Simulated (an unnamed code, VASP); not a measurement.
## CaSiB (CaSiB in the AlB2 type) in two plane-wave programs

One calculation is typed for both programs; each brings its own data sets. How far apart do they land? The cell is generated by rule, not measured, and may not be a known phase. The cell is taken from a series of runs on this material, whose earlier steps may have relaxed, scaled, displaced or heated it; both programs get it as it stands.

Calculated with the unnamed code; plane waves, with VASP 6.6.1 beside it; PBE.

The structure was built from a prototype and need not be the compound's stable phase.

### Step 1. Starting point

It takes space group P-6m2 (No. 187, hexagonal). The conventional cell has a = 3.554 Å, b = 3.554 Å, c = 4.366 Å, α = 90.00°, β = 90.00°, γ = 120.00°. Ca has 6 B at 3.00 Å and 6 Si at 3.00 Å nearest. B has 3 Si at 2.05 Å and 6 Ca at 3.00 Å nearest. Nearest to Si lie 3 B at 2.05 Å and 6 Ca at 3.00 Å. Farther neighbours are not listed.

Coordinates:

```xyz
3
Lattice="3.5542 0.0000 0.0000 -1.7771 3.0780 0.0000 0.0000 0.0000 4.3655" Properties=species:S:1:pos:R:3 pbc="T T T"
Ca    0.0000    0.0000    0.0000
B     0.0000    2.0520    2.1828
Si    1.7771    1.0260    2.1828
```

### Step 2. VASP: relaxation of cell and atoms, PBE, pair 1

The relaxed volume is the usual yardstick between codes: in a stiff, nearly cubic crystal its relative difference is about their pressure difference at one cell divided by the bulk modulus.

Lines of VASP's logs that name or quote its potential files are left out.

INCAR reads:

```
SYSTEM = CaSiB
PREC = Accurate
ENCUT = 500
EDIFF = 1E-07
NELM = 120
ISMEAR = 1
SIGMA = 0.2
LREAL = .FALSE.
ALGO = Normal
GGA = PE
NBANDS = 14
LORBIT = 11
LWAVE = .FALSE.
LCHARG = .FALSE.
ISIF = 3
IBRION = 2
NSW = 80
EDIFFG = -0.005
LASPH = .TRUE.
GGA_COMPAT = .FALSE.
NELMIN = 4
KPAR = 2
```

POSCAR reads:

```
CaSiB
1.0
    3.5541510000      0.0000020000      0.0000000000
   -1.7770780000      3.0779840000      0.0000000000
    0.0000000000      0.0000000000      4.3655400000
Ca B Si
1 1 1
Direct
    0.0000000000      0.0000000000      0.0000000000
    0.3333333333      0.6666666667      0.5000000000
    0.6666666667      0.3333333333      0.5000000000
```

KPOINTS reads:

```
Automatic mesh
0
Gamma
9 9 6
0 0 0
```

The projector-augmented-wave data sets are Ca_sv, B and Si (PBE family, release 64).

Launch:

```console
$ mpirun -np 2 vasp_std
```

Numbers of over 12 decimals in the logs are rounded to 6 here.

The log of the run:

```text
[banner, memory and clock lines left out]
running    2 mpi-ranks, on    1 nodes
 distrk:  each k-point on    1 cores,    2 groups
 distr:  one band on    1 cores,    1 groups

 POSCAR found type information on POSCAR CaB Si
 POSCAR found :  3 types and       3 ions
 LDA part: xc-table for (Slater+PW92), standard interpolation
 POSCAR, INCAR and KPOINTS ok, starting setup
 FFT: planning ... GRIDC
 FFT: planning ... GRID_SOFT
 FFT: planning ... GRID
 WAVECAR not read
 entering main loop
       N       E                     dE             d eps       ncg     rms          rms(c)
DAV:   1     0.923500148339E+02    0.92350E+02   -0.76348E+03  1344   0.107E+03
DAV:   2    -0.122250736150E+02   -0.10458E+03   -0.10028E+03  1530   0.265E+02
DAV:   3    -0.156591876000E+02   -0.34341E+01   -0.33679E+01  1994   0.447E+01
DAV:   4    -0.158223006681E+02   -0.16311E+00   -0.16300E+00  1922   0.853E+00
DAV:   5    -0.158244795910E+02   -0.21789E-02   -0.21788E-02  1960   0.104E+00    0.632E+00
DAV:   6    -0.151947688150E+02    0.62971E+00   -0.13317E+00  1758   0.564E+00    0.337E+00
DAV:   7    -0.151574034846E+02    0.37365E-01   -0.26418E-01  1938   0.288E+00    0.123E+00
DAV:   8    -0.151512538182E+02    0.61497E-02   -0.45863E-02  1710   0.146E+00    0.243E-01
DAV:   9    -0.151505241293E+02    0.72969E-03   -0.49947E-03  1836   0.421E-01    0.832E-02
DAV:  10    -0.151506350917E+02   -0.11096E-03   -0.78455E-04  1814   0.170E-01    0.464E-02
DAV:  11    -0.151506482388E+02   -0.13147E-04   -0.32106E-05  1888   0.465E-02    0.204E-02
DAV:  12    -0.151506447109E+02    0.35279E-05   -0.19868E-05  1692   0.318E-02    0.127E-03
DAV:  13    -0.151506449673E+02   -0.25643E-06   -0.13040E-06  2048   0.783E-03    0.183E-03
DAV:  14    -0.151506448026E+02    0.16473E-06   -0.68459E-08   972   0.227E-03    0.269E-04
DAV:  15    -0.151506447704E+02    0.32192E-07   -0.17995E-08   870   0.103E-03
   1 F= -.15150645E+02 E0= -.15149015E+02  d E =-.151506E+02
[...]
2 F= -.15150719E+02 E0= -.15149094E+02  d E =-.744571E-04
[...]
3 F= -.15150719E+02 E0= -.15149095E+02  d E =-.745046E-04
 curvature:  -0.50 expect dE=-0.147E-04 dE for cont linesearch -0.753E-09
 trial: gam= 0.19107 g(F)=  0.376E-44 g(S)=  0.292E-04 ort = 0.474E-06 (trialstep = 0.100E+01)
 search vector abs. value=  0.349E-04
 bond charge predicted
       N       E                     dE             d eps       ncg     rms          rms(c)
DAV:   1    -0.151507636295E+02   -0.44328E-04   -0.19329E-03  1416   0.388E-01    0.327E-02
DAV:   2    -0.151507419749E+02    0.21655E-04   -0.46068E-05  1734   0.642E-02    0.189E-02
DAV:   3    -0.151507342714E+02    0.77034E-05   -0.13944E-05  1894   0.306E-02    0.479E-03
DAV:   4    -0.151507342196E+02    0.51874E-07   -0.36663E-06  1808   0.140E-02    0.156E-03
DAV:   5    -0.151507342068E+02    0.12735E-07   -0.50461E-07  1746   0.549E-03
   4 F= -.15150734E+02 E0= -.15149110E+02  d E =-.149318E-04
 trial-energy change:   -0.000015  1 .order   -0.000014   -0.000029    0.000001
 step:   0.9661(harm=  0.9599)  dis= 0.00000  next Energy=   -15.150734 (dE=-0.150E-04)
 reached required accuracy - stopping structural energy minimisation
```

Hardware: 2 MPI ranks of Intel Xeon Platinum 8259CL at 2.50GHz (Skylake/Cascade Lake), shared host.

From OUTCAR (step 2):

```text
ion  position               nearest neighbor table
   1  0.000  0.000  0.000-   3 3.00   3 3.00   3 3.00   3 3.00   3 3.00   3 3.00
   2  0.333  0.667  0.500-   3 2.05   3 2.05   3 2.05
   3  0.667  0.333  0.500-   2 2.05   2 2.05   2 2.05   1 3.00   1 3.00   1 3.00   1 3.00   1 3.00
                             1 3.00

  LATTYP: Found a hexagonal cell.
 ALAT       =     3.5541510000
 C/A-ratio  =     1.2282933393

 Subroutine GETGRP returns: Found 12 space group operations
 (whereof 12 operations were pure point group operations)

The static configuration has the point symmetry D_3h.

 Found     48 irreducible k-points:

   k-points           NKPTS =     48   k-points in BZ     NKDIM =     48   number of bands    NBANDS=     14

   dimension x,y,z NGX =    28 NGY =   28 NGZ =   32
   dimension x,y,z NGXF=    56 NGYF=   56 NGZF=   64

   ENCUT  =  500.0 eV  36.75 Ry    6.06 a.u.   6.48  6.48  7.96*2*pi/ulx,y,z

   NELECT =      17.0000    total number of electrons

 k-points in reciprocal lattice and weights: Automatic mesh
   0.00000000  0.00000000  0.00000000       0.002
   0.11111111  0.00000000  0.00000000       0.012
   0.22222222  0.00000000  0.00000000       0.012
   0.33333333  0.00000000  0.00000000       0.012
   0.44444444  0.00000000  0.00000000       0.012
   0.11111111  0.11111111  0.00000000       0.012
   0.22222222  0.11111111  0.00000000       0.025
   0.33333333  0.11111111  0.00000000       0.025
   0.44444444  0.11111111  0.00000000       0.012
[...]
0.33333333  0.22222222  0.50000000       0.025
   0.33333333  0.33333333  0.50000000       0.004

 average (electrostatic) potential at core
       1 -43.3396       2 -26.6314       3 -83.2723

 E-fermi :   5.9322

 k-point     1 :       0.0000    0.0000    0.0000
  band No.  band energies     occupation
    ...
      5      -5.7424      2.00000
      6       2.9414      2.00000
      7       4.5421      2.00000
      8       4.5421      2.00000
      9       5.3019      2.00008
     10       9.0872     -0.00000
     11       9.4380     -0.00000
     12       9.4380     -0.00000
     13      10.5151      0.00000
     14      10.5151      0.00000

 k-point     2 :       0.1111    0.0000    0.0000
  band No.  band energies     occupation
    ...
      5      -5.5626      2.00000
      6       2.9986      2.00000
      7       3.6544      2.00000
      8       4.3212      2.00000
      9       5.5076      2.01053
     10       8.7630     -0.00000
     11       9.6687     -0.00000
     12       9.9351      0.00000
     13      10.3666      0.00000
     14      10.3748      0.00000

 k-point     3 :       0.2222    0.0000    0.0000
  band No.  band energies     occupation
    ...
      5      -5.0356      2.00000
      6       1.9563      2.00000
      7       3.1733      2.00000
      8       3.8598      2.00000
      9       5.9013      1.25805
     10       8.1305     -0.00000
     11       9.4148     -0.00000
     12      10.0313      0.00000
     13      10.0448      0.00000
     14      10.2492      0.00000

  Total        0.0010927      0.0010927     -0.0009683     -0.0000000      0.0000000      0.0000000
  in kB        0.0365762      0.0365762     -0.0324141     -0.0000000      0.0000000      0.0000000
  external PRESSURE =       0.0135794 kB  Pullay stress =       0.0000000 kB

  energy-cutoff  :      500.00
  volume of cell :       47.86
      direct lattice vectors                 reciprocal lattice vectors
     3.554565990  0.000002000  0.000000000     0.281328207  0.162425200  0.000000000
    -1.777285495  3.078343391  0.000000000    -0.000000183  0.324849943  0.000000000
    -0.000000000 -0.000000000  4.374251458     0.000000000 -0.000000000  0.228610543

 POSITION                                       TOTAL-FORCE (eV/Angst)
 -----------------------------------------------------------------------------------
      1.77728      3.07835      0.00000        -0.000000      0.000000      0.000000
     -0.00000      2.05223      2.18713         0.000000     -0.000000      0.000000
      1.77728      1.02612      2.18713         0.000000      0.000000     -0.000000
 -----------------------------------------------------------------------------------
    total drift:                                0.000004     -0.000000      0.000000

  FREE ENERGIE OF THE ION-ELECTRON SYSTEM (eV)
  ---------------------------------------------------
  free  energy   TOTEN  =       -15.1507342068 eV

  energy  without entropy=      -15.1458615231  energy(sigma->0) =      -15.14910998

 reached required accuracy - stopping structural energy minimisation

 total charge
# of ion       s       p       d       tot
------------------------------------------
    1        2.041   5.857   0.339   8.237
    2        0.658   1.130   0.000   1.788
    3        0.730   0.984   0.000   1.714
--------------------------------------------------
tot          3.429   7.971   0.339  11.739

[... 3 further parts left out ...]
```

### Step 3. The unnamed code: relaxation of cell and atoms, PBE, pair 1

The unnamed code runs on its PAW soft_1 files.

The same cell, functional, mesh and smearing now go to the unnamed code, which takes its cutoff from its data sets.

input.yaml reads:

```yaml
crystal:
  lattice:
    - [3.5541509776, 2.4069e-06, 0.0]
    - [-1.7770775732, 3.0779838321, 0.0]
    - [0.0, 0.0, 4.3655397305]
  atoms:
    - { symbol: Ca, position: [0.0, 0.0, 0.0] }
    - { symbol: B, position: [0.3333333333, 0.6666666667, 0.5] }
    - { symbol: Si, position: [0.6666666667, 0.3333333333, 0.5] }
kpoints:
  mp_grid: { grid: [9, 9, 6] }
hamiltonian:
  xc: pbe
  pseudopotentials: { kind: paw, paw: { folder: soft_1 } }
scf:
  occupations: { method: methfessel_paxton, width: 0.2 }
output:
  forces: true
  stress: true
  eigenvalues: true
relax:
  adjacent_minimum: "off"
  f_tol: 0.001
  max_steps: 60
  cell: { stress_tol: 0.01 }
```

Launch:

```console
$ dft run input.yaml --threads 4 --pin off --max-ram 12288MiB --backend cpu --events-out ev --progress --plain --runs-dir out
```

The log of the run:

```text
Engine: dft, aarch64-unknown-linux-gnu
Pseudopotentials: kind: paw
Pseudopotential: Ca, paw, valence charge 10, recommended cutoff 420 eV (normal), soft_1/Ca.paw
Pseudopotential: B, paw, valence charge 3, recommended cutoff 420 eV (normal), soft_1/B.paw
Pseudopotential: Si, paw, valence charge 4, recommended cutoff 420 eV (normal), soft_1/Si.paw
Functional definition: PBE
  parameter kappa = 0.804
  parameter beta = 0.066725
  exchange = pbe_x(kappa = kappa, mu = beta*pi^2/3)
  correlation = pbe_c(beta = beta)
Crystal: 3 atoms, lattice volume = 47.757 Å³
Basis set: ecut = 420 eV, 921 PW (Γ), exchange–correlation on 48×48×60 points (8 copies of the dense FFT grid, shifted against one another)
Bands: 13, of which v1, the nominal top of the filled ones, is band 9 counted from 1 (8 counted from 0)
Symmetry: 12 space group operations
Space group: P-6m2 (ITA 187), of the structure as read, at distance tolerance 3.6e-5 Å
k-points: 48 of 486 (time reversal used)
Non-local potential: Ca, projectors of the file, l = 0: 3, l = 1: 2, l = 2: 2
Non-local potential: B, projectors of the file, l = 0: 2, l = 1: 2, l = 2: 1
Non-local potential: Si, projectors of the file, l = 0: 2, l = 1: 2, l = 2: 1
PAW form: soft (Blöchl's): semilocal exchange-correlation on the pseudo side does not see the compensation charge
PAW one-centre angular grid: Ca, 110 points (default); XC on 64 Gauss nodes
PAW one-centre angular grid: B, 110 points (default); XC on 64 Gauss nodes
PAW one-centre angular grid: Si, 110 points (default); XC on 64 Gauss nodes
Initial density: superposition of atomic densities (chi_scale 0.1, normalization cell, long waves kept (reshape's long-wave potential 0.00 eV rms))
Initial wavefunctions: pseudopotential atomic-orbital guess
Functional: x = pbe(κ = 0.804, μ = 0.219515), c = pbe(β = 0.066725)
SCF iter   1: F=—  HF=-2610.049359 eV  |F-HF|=—  |Δ(HF+E_count)|=         —  Δρ=4.41e-2  dr2=1.16e0  ethr=3.10e-3  ⟨swp⟩=6.7  Hψ=4416  notcnv=0
preconditioner: auto → none  [metal: Δε(μ)=0.027 eV  Ē_g=8.009 eV  σ=0.200 eV  W_gap=0.11  n_scr=8 (ndim 8)  ℏωp=16.1 eV  f_vac=0.000  D(μ)=1.18/eV (n_scr^D=8)  sad-step TF]
SCF iter   2: F=—  HF=-2609.768359 eV  |F-HF|=—  |Δ(HF+E_count)|=   2.81e-1  S|Δr|=    0.00e0  Δρ=2.34e-2  dr2=2.82e-1  ethr=3.10e-3  ⟨swp⟩=2.6  Hψ=1368  notcnv=0  defer=6
SCF iter   3: F=—  HF=-2609.704084 eV  |F-HF|=—  |Δ(HF+E_count)|=   6.43e-2  S|Δr|=    0.00e0  Δρ=6.11e-3  dr2=3.72e-2  ethr=1.66e-3  ⟨swp⟩=3.2  Hψ=1243  notcnv=0  defer=6
SCF iter   4: F=—  HF=-2609.695868 eV  |F-HF|=—  |Δ(HF+E_count)|=   8.22e-3  S|Δr|=    0.00e0  Δρ=1.77e-3  dr2=3.39e-3  ethr=2.19e-4  ⟨swp⟩=2.0  Hψ=1023  notcnv=0  defer=6
SCF iter   5: F=—  HF=-2609.694952 eV  |F-HF|=—  |Δ(HF+E_count)|=   9.16e-4  S|Δr|=    0.00e0  Δρ=3.65e-4  dr2=4.99e-5  ethr=2.00e-5  ⟨swp⟩=2.1  Hψ=1109  notcnv=0  defer=6
SCF iter   6: F=—  HF=-2609.694976 eV  |F-HF|=—  |Δ(HF+E_count)|=   2.39e-5  S|Δr|=    0.00e0  Δρ=7.06e-5  dr2=1.62e-6  ethr=2.93e-7  ⟨swp⟩=2.1  Hψ=875  notcnv=0  defer=6
SCF iter   7: F=-2609.694977 eV  HF=-2609.694977 eV  |F-HF|=1.69e-8  |Δ(HF+E_count)|=   1.01e-6  S|Δr|=    0.00e0  Δρ=9.79e-6  dr2=2.33e-8  ethr=5.88e-10  ⟨swp⟩=4.9  Hψ=3802  notcnv=0
SCF 1 converged in 7 iterations: F = -2609.694977 eV  dr2 = 2.33e-8
  greatest PAW one-centre occupation: 0.995 electrons in one spin orbital (limit 2), on the Ca atom at site 0 (counted from 0), in its partial waves of l = 0
relax step   1: F+E_penalty+E_count = -2609.69497674 eV  Δ(F+E_penalty+E_count) = +0.000e0 eV  max|allowed force component| = 1.156e-16 eV/Å  Δτ_max = 0.0000 Å  P = +0.018 GPa  Ω = 47.757 Å³  (7 SCF iters, dr2 threshold 1.00e-7 eV, accepted)
[...]
relax step   2: F+E_penalty+E_count = -2609.69497358 eV  Δ(F+E_penalty+E_count) = +3.157e-6 eV  max|allowed force component| = 1.156e-16 eV/Å  Δτ_max = 0.0000 Å  P = -0.023 GPa  Ω = 47.788 Å³  energy of the carried Pulay correction = -5.793e-6 eV  (4 SCF iters, dr2 threshold 9.64e-9 eV, accepted)
[...]
relax step   3: F+E_penalty+E_count = -2609.69497783 eV  Δ(F+E_penalty+E_count) = -4.248e-6 eV  max|allowed force component| = 1.465e-16 eV/Å  Δτ_max = 0.0000 Å  P = -0.003 GPa  Ω = 47.775 Å³  energy of the carried Pulay correction = -3.215e-6 eV  (3 SCF iters, dr2 threshold 3.99e-9 eV, accepted)
[...]
relax step   4: F+E_penalty+E_count = -2609.69498166 eV  Δ(F+E_penalty+E_count) = -3.833e-6 eV  max|allowed force component| = 1.218e-16 eV/Å  Δτ_max = 0.0000 Å  P = -0.003 GPa  Ω = 47.775 Å³  stress off target by 4.17e-3 GPa  SCF on the basis re-selected at this cell (its energy is not comparable with the rows above)  (6 SCF iters)
basis re-selected at this cell: Δ(F+E_penalty+E_count) = -3.833e-6 eV, ΔP = +0.000 GPa vs the last step (what re-selecting the basis moved, of the pressure what is left beyond the Pulay correction that the steps carried, after the strain that the cell walked since its last selection, with what the two solves' SCF thresholds leave and, on support functions, any second-order correction that the steps lacked; it is no m [...]
SCF converged after 6 iterations
Stability not checked: this state was not tested for a lower state beside it, because cold or Methfessel-Paxton smearing, or corrected tetrahedra, fill the levels in a way that the test cannot read (fill_not_monotonic; see scf.lower_state_search)
Free energy (F): -2609.694982 eV
Harris-Foulkes:  -2609.694982 eV  (|F-HF|=0.00e0)
Internal energy: -2609.690103 eV  (E = F + TS)
E sigma→0 (E₀):  -2609.693762 eV
Entropy (-TS):   -0.004878 eV (-1.626 meV/atom)
Fermi energy:    9.225577 eV
--- Per-component energies (eV) ---
  E_band       = -97.023030
  E_kinetic    = 345.172913
  E_local      = -719.525209  (includes V_loc(G=0)·N_el)
  E_nonlocal   = 120.942489
  E_hartree    = 239.555218
  E_xc         = -217.994330
  E_vxc        = -246.358674  (∫ρ·V_xc dr)
  E_paw        = -1455.111787  (= ΣΔE_a)
  E_vpaw       = -76.365020  (= ΣTr[D̂ρ^β])
  E_aug_tail   = 0.000035  (compensation charges beyond the density's cutoff)
  E_ewald      = -922.729431
  E_smearing   = -0.004878  (= −TS)
  E_closure    = -0.000000  (closes the sum)
  Σ components = -2609.694982   (vs F -2609.694982, Δ=0.00e0)
--- Forces (eV/Å), atoms counted from 1 ---
  atom   1  Ca     0.00000000     0.00000000     0.00000000
  atom   2  B      0.00000000     0.00000000     0.00000000
  atom   3  Si    -0.00000000    -0.00000000     0.00000000
  max |Σ_I F_I| component: 7.86e-17 eV/Å
--- Stress (GPa, compression-positive) ---
       -0.004167      -0.000000       0.000000
        0.000000      -0.004167       0.000000
        0.000000       0.000000      -0.000154
  P = ⅓ Tr σ = -0.0028 GPa (-0.028 kbar)
--- Band table (eV; the first three rows and the last of 48) ---
  k-point 0: bands = [... 5 lower, 6.2375, 7.8314, 7.8314, 8.6046, 12.3735, 12.7271, 12.7271, 13.8046]
  k-point 1: bands = [... 5 lower, 5.3742, 7.9020, 7.9020, 9.5943, 12.1819, 12.1819, 12.4836, 13.2734]
  k-point 2: bands = [... 5 lower, 4.2545, 8.0564, 8.0564, 11.0726, 11.6110, 11.6110, 12.6286, 12.6286]
  k-point 47: bands = [... 5 lower, 1.6556, 4.3750, 7.4617, 7.7294, 12.4563, 13.9813, 14.1324, 14.6401]
--- Relaxed structure (3 steps of the walk, 3 accepted, 1 SCFs on fresh bases) ---
  F+E_penalty+E_count = -2609.69498166 eV   max|allowed force component| = 1.218e-16 eV/Å   (the final SCF, on the basis selected at the relaxed cell)
  cell:  # Å, volume = 47.7746 Å³
    - [3.553989, 2.4067689544591755e-6, 0]
    - [-1.776996, 3.077843, 0]
    - [0, 0, 4.367515]
  atoms:
    - { symbol: Ca, position: [0, 0, 0] }
    - { symbol: B, position: [0.333333, 0.666667, 0.5] }
    - { symbol: Si, position: [0.666667, 0.333333, 0.5] }
```

The job ended after 3.9 s (4 threads of Arm Neoverse V1, shared host; peak memory 0.35 GiB).

In the SCF lines HF is the Harris–Foulkes energy and dr2 the Hartree energy of the density residual, in eV; the loop may stop once dr2 is under the threshold and the program's other checks hold. Hψ counts applications of the Hamiltonian.

### Step 4. Side by side

Known differences besides the potentials themselves: the cutoff is 420 eV in the unnamed code and 500 eV in VASP; the unnamed code adds a Pulay correction to the stress that steers its cell, VASP none. Total energies have different zeros and are not compared.

The two programs side by side:

| quantity | unnamed code | VASP | difference |
| --- | --- | --- | --- |
| volume (Å³) | 47.77 | 47.86 | -0.19 % |
| edge a after relaxation, in the typed setting (Å) | 3.554 | 3.555 | -0.02 % |
| edge c after relaxation, in the typed setting (Å) | 4.367 | 4.374 | -0.16 % |

### Step 5. The unnamed code: relaxation of cell and atoms, PBE, pair 2

The relaxed volume is the usual yardstick between codes: in a stiff, nearly cubic crystal its relative difference is about their pressure difference at one cell divided by the bulk modulus.

The cell is taken from a series of runs on this material, whose earlier steps may have relaxed, scaled, displaced or heated it; both programs get it as it stands.

input.yaml, the sections that differ from step 3:

```yaml
crystal:
  lattice:
    - [3.5504880928, 2.4044e-06, 0.0]
    - [-1.7752461287, 3.074811682, 0.0]
    - [0.0, 0.0, 4.381895759]
  atoms:
    - { symbol: Ca, position: [0.0, 0.0, 0.0] }
    - { symbol: B, position: [0.3333333333, 0.6666666667, 0.5] }
    - { symbol: Si, position: [0.6666666667, 0.3333333333, 0.5] }
kpoints:
  mp_grid: { grid: [9, 9, 8] }
scf:
  occupations: { method: gaussian, width: 0.1 }
relax:
  adjacent_minimum: "off"
  f_tol: 0.005
  max_steps: 80
  cell: { stress_tol: 0.05 }
# hamiltonian, output: as in step 3
```

The log of the run:

```text
[...]
Crystal: 3 atoms, lattice volume = 47.838 Å³
Basis set: ecut = 420 eV, 921 PW (Γ), exchange–correlation on 48×48×60 points (8 copies of the dense FFT grid, shifted against one another)
Bands: 13, of which v1, the nominal top of the filled ones, is band 9 counted from 1 (8 counted from 0)
Symmetry: 12 space group operations
[...]
k-points: 60 of 648 (time reversal used)
[...]
--- Relaxed structure (3 steps of the walk, 3 accepted, 1 SCFs on fresh bases) ---
[...]
cell:  # Å, volume = 47.7574 Å³
    - [3.554151, 2.406896998014986e-6, 0.0]
    - [-1.777078, 3.077984, 0.0]
    - [0.0, 0.0, 4.365540]
  atoms:
    - { symbol: Ca, position: [0, 0, 0.0] }
    - { symbol: B, position: [0.333333, 0.666667, 0.5] }
    - { symbol: Si, position: [0.666667, 0.333333, 0.5] }
[key lines of the parts left out:]
SCF converged after 5 iterations
Free energy (F): -2609.693198 eV
Fermi energy:    9.225974 eV
P = ⅓ Tr σ = 0.0213 GPa (0.213 kbar)
```

The job ended after 4.7 s (4 threads of Arm Neoverse V1, shared host; peak memory 0.37 GiB).

[end of part 1 of 2]

[Lines on the potential files, build, host, timing and source positions are cut from VASP's logs without a mark.]

[Logs are printed without paths, hosts, clocks, repeated set-up lines and the standing remarks that a program may print on its own settings, such as how far it seeks lower states.]

[Hosts, paths, dates, database ids (printed as entryN), source tags and the programs' standing remarks are cut or masked in the printed files.]

[VASP runs that did not converge can be left out without a line of their own.]
